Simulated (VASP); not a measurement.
Method: HSE06 screened hybrid, VASP's PBE PAW potentials (set 64) (plane waves; VASP).

VASP input:

**INCAR**
```
ISIF = 0
GGA = PE   ! PBE
NELMIN = 4
ALGO = Normal   ! blocked Davidson
PRECFOCK = Fast
LWAVE = .FALSE.
ENCUT = 400   ! plane-wave cut-off (eV)
AEXX = 0.25
HFSCREEN = 0.2   ! 1/Angstrom
ISMEAR = 0   ! Gaussian
PREC = Normal
LHFCALC = .TRUE.
SIGMA = 0.05   ! width (eV)
SYSTEM = Al36N35
LREAL = Auto
LASPH = .TRUE.   ! aspherical one-centre terms
EDIFF = 1E-5   ! SCF stop (eV)
NELM = 50   ! most electronic steps
LCHARG = .FALSE.
NELECT = 286.0
ISYM = 0
```

KPOINTS:
```
Automatic mesh
0
Gamma
1 1 1
0 0 0
```

POSCAR:
```
Al36N35
1
    4.6932676572    -8.1289780179     0.0000000000
    4.6932676572     8.1289780179     0.0000000000
    0.0000000000     0.0000000000    10.0192026156
Al N
36 35
Direct
  0.2258044426   0.1130072903   0.2514375310
  0.1106951735   0.2214359689   0.0009601363
  0.2231656706   0.1118350040   0.7474471892
  0.1188253244   0.2260023847   0.4984460680
  0.2262084095   0.4459090145   0.2504747680
  0.1112488900   0.5554976682   0.0015278862
  0.2217634306   0.4456571555   0.7518551352
  0.1116370329   0.5578978292   0.5009091896
  0.2221800227   0.7772866603   0.2508831421
  0.1111308683   0.8899380363   0.0018623113
  0.2231130760   0.7792984576   0.7499688540
  0.1091387671   0.8873619289   0.4990267306
  0.5545347436   0.1131477072   0.2516002518
  0.4451569374   0.2231626203   0.9900863506
  0.5555363424   0.1117048312   0.7473390244
  0.4688138368   0.2747573083   0.4960746298
  0.5510113122   0.4356945400   0.2566554612
  0.4464826783   0.5552780357   0.9929732594
  0.5561774637   0.4454220158   0.7279699712
  0.4351231511   0.5287385432   0.5038853136
  0.5539649741   0.7724497385   0.2513469180
  0.4459299929   0.8899541942   0.0019598470
  0.5556085901   0.7806448317   0.7510939929
  0.4451640215   0.8876611888   0.4988815291
  0.8894508443   0.1114784446   0.2542627812
  0.7777938486   0.2213836465   0.0010222994
  0.8894563300   0.1119840790   0.7482306211
  0.7748318688   0.2251960736   0.4985086762
  0.8866190185   0.4457885433   0.2505665912
  0.7757682074   0.5551668499   0.9931601016
  0.8909473646   0.4457365035   0.7520020282
  0.7597827306   0.5301374630   0.5038355956
  0.8856454722   0.7723565630   0.2512601735
  0.7786872880   0.8904019277   0.0023713020
  0.8919310061   0.7806083563   0.7513457067
  0.7750392074   0.8829925945   0.4995365328
  0.2174764590   0.1050141825   0.4390115910
  0.1105140781   0.2219950359   0.1915068000
  0.2185286690   0.1094321132   0.9395236856
  0.1110099682   0.2234411107   0.6916610806
  0.2140637627   0.4478576419   0.4391924775
  0.1113924615   0.5559134199   0.1906508206
  0.2193414322   0.4427288054   0.9424283134
  0.1120670337   0.5572737398   0.6931207459
  0.2225414542   0.7783896964   0.4416673531
  0.1100139528   0.8873996328   0.1921102355
  0.2229040323   0.7786733127   0.9420510686
  0.1118850175   0.8895284622   0.6911291154
  0.5552469968   0.1062313358   0.4393291953
  0.4407330943   0.2141057374   0.1784341542
  0.5579803889   0.1094072205   0.9394924491
  0.4411534195   0.2153546103   0.6980861041
  0.4446809047   0.5565726506   0.1824747520
  0.5559919985   0.4449069064   0.9319995294
  0.4397686566   0.5630749826   0.7017197435
  0.5521020030   0.7664911125   0.4428365902
  0.4446105025   0.8875151945   0.1923516020
  0.5584984124   0.7821268062   0.9423045358
  0.4444758266   0.8895100370   0.6909291101
  0.8884695561   0.1092845735   0.4446026095
  0.7787662361   0.2219624122   0.1916280239
  0.8891370513   0.1112270221   0.9411405373
  0.7793721971   0.2235097899   0.6916030084
  0.8984247896   0.4471884866   0.4397318367
  0.7787492572   0.5562870821   0.1826697028
  0.8903627089   0.4426835416   0.9425245648
  0.7903698747   0.5630894468   0.7017657029
  0.8817067594   0.7668702153   0.4428028267
  0.7783629976   0.8895102649   0.1936114554
  0.8906214252   0.7820547461   0.9424813924
  0.7783022832   0.8896166733   0.6916853860
```

POTCAR, in this order: Al N (PBE.64 set). Program: vasp_gam. Read from the step before: WAVECAR.

What VASP printed:

**OSZICAR**
```
       N       E                     dE             d eps       ncg     rms          rms(c)
DAV:   1    -0.580896626789E+03   -0.58090E+03   -0.18044E+01   450   0.858E+00    0.505E+01
DAV:   2    -0.581014605540E+03   -0.11798E+00   -0.32880E-01   423   0.135E+00    0.343E+01
DAV:   3    -0.580994659630E+03    0.19946E-01   -0.10068E-02   414   0.301E-01    0.210E+01
DAV:   4    -0.580986760989E+03    0.78986E-02   -0.50059E-03   405   0.168E-01    0.124E+01
DAV:   5    -0.580984255168E+03    0.25058E-02   -0.92132E-04   396   0.694E-02    0.728E+00
DAV:   6    -0.580983382891E+03    0.87228E-03   -0.31557E-04   405   0.435E-02    0.420E+00
DAV:   7    -0.580983102253E+03    0.28064E-03   -0.98510E-05   414   0.261E-02    0.243E+00
DAV:   8    -0.580983010961E+03    0.91292E-04   -0.29121E-05   288   0.176E-02    0.141E+00
DAV:   9    -0.580982983818E+03    0.27143E-04   -0.20778E-05   234   0.143E-02    0.808E-01
DAV:  10    -0.580982978003E+03    0.58151E-05   -0.87951E-06   207   0.821E-03
   1 F= -.58098298E+03 E0= -.58098298E+03  d E =-.136957E-16
```

### OUTCAR
```
------------------------ aborting loop because EDIFF is reached ----------------------------------------
  volume of cell :      764.49
      direct lattice vectors                 reciprocal lattice vectors
     4.693267657 -8.128978018  0.000000000     0.106535582 -0.061508347  0.000000000
     4.693267657  8.128978018  0.000000000     0.106535582  0.061508347  0.000000000
     0.000000000  0.000000000 10.019202616     0.000000000  0.000000000  0.099808342
  FREE ENERGIE OF THE ION-ELECTRON SYSTEM (eV)
  ---------------------------------------------------
  free  energy   TOTEN  =      -580.9829780030 eV

  energy  without entropy=     -580.9829780030  energy(sigma->0) =     -580.98297800

  exchange ACFDT corr.  =         0.00000000  see jH, gK, PRB 81, 115126
```
(Selected blocks of OUTCAR.)

The cell is charged, with a uniform compensating background. The supercell is sampled at Γ alone, which is coarse: total energies, pressure and levels can be off, energies of defects by several tenths of an eV.

The cell is a supercell with a defect, built from AlN (wurtzite): vac_N, charge -3. The cell's shape comes from a PBE relaxation. The run is not spin-polarised, so no state with unpaired spins was tried.
